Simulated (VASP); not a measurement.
Data:

```
CELL_PARAMETERS angstrom
      0.00000     3.14151     3.14151
      3.14151     0.00000     3.14151
      3.14151     3.14151     0.00000
ATOMIC_POSITIONS crystal
  Ba 0.00000 0.00000 0.00000
  F  0.27387 0.22613 0.22613
  F  0.75000 0.75000 0.75000
```

All values below come from PBE GGA, VASP's PBE PAW potentials (set 64) (plane waves; VASP). Run with 600 eV cut-off, 8×8×8 Γ-centred mesh, Gaussian smearing of 0.050 eV, potentials Ba_sv F.

Problem. Predict the energy per atom (σ→0), largest force.

Solution. 
The energy per atom (σ→0) is -5.701 eV/atom and the largest force is 0.411 eV/Å.

The compound is BaF2 in the fluorite structure. This cell was strained or had an atom moved on purpose.
